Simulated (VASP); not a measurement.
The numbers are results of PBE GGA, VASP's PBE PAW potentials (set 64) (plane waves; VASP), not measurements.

VASP input:

**POSCAR**
```
PbI2
1
    4.6869283978    -0.0000000000     0.0000000000
   -2.3434641989     4.0589993518    -0.0000000000
    0.0000000000     0.0000000000     7.4122044093
Pb I
1 2
Direct
  1.0000000000   0.0000000000   0.0000000000
  0.6666670000   0.3333330000   0.7508153846
  0.3333330000   0.6666670000   0.2491846154
```

### KPOINTS
```
Automatic
0
G
5 5 3
0 0 0
```

INCAR:
```
SIGMA  =  0.05   # width (eV)
EDIFF  =  1E-6
ALGO  =  Normal   # blocked Davidson
LASPH  =  .True.   # aspherical one-centre terms
ISIF  =  3   # ions, shape and volume
LMAXMIX  =  4
IBRION  =  2   # conjugate gradients
LWAVE  =  .False.
GGA  =  PE   # PBE
EDIFFG  =  -0.02   # ionic stop
ISMEAR  =  0
LREAL  =  .False.
SYSTEM  =  PbI2
PREC  =  Accurate
NSW  =  60
ENCUT  =  400   # plane-wave cut-off (eV)
NELM  =  100   # most electronic steps
LCHARG  =  .False.
```

POTCAR, in this order: Pb_d I (PBE.64 set). Program: vasp_std.

Energy and stress use the plane-wave basis of the starting cell.

### Question
What does the run give for the energy per atom (σ→0), volume per atom?

### Answer

```yaml
energy per atom (σ→0): -2873 meV/atom
volume_per_atom: 48.52 Å³/atom
```

### OSZICAR
```
...
  11 F= -.86181655E+01 E0= -.86181655E+01  d E =-.115044E-02
       N       E                     dE             d eps       ncg     rms          rms(c)
DAV:   1    -0.861828777969E+01   -0.12267E-03   -0.46909E-02   432   0.138E+00    0.106E-01
DAV:   2    -0.861832247550E+01   -0.34696E-04   -0.21261E-03   468   0.360E-01    0.474E-02
DAV:   3    -0.861827422930E+01    0.48246E-04   -0.10211E-04   578   0.102E-01    0.279E-02
DAV:   4    -0.861825746324E+01    0.16766E-04   -0.36954E-05   586   0.728E-02    0.836E-03
DAV:   5    -0.861825800003E+01   -0.53678E-06   -0.66730E-06   542   0.238E-02
  12 F= -.86182580E+01 E0= -.86182580E+01  d E =-.924658E-04
```

The structure comes from a computed database's PbI2 entry (P-3m1); how it stands against other phases isn't given here. This run relaxes it. Symmetry was kept, so distortions that lower it aren't found. The start is the result of an earlier pass. PbI2 is layered, and PBE without a dispersion term barely holds the layers together: c still grew from 7.41 to 7.70 Å in this pass, so the volume is where this run stopped, not a settled equilibrium value.
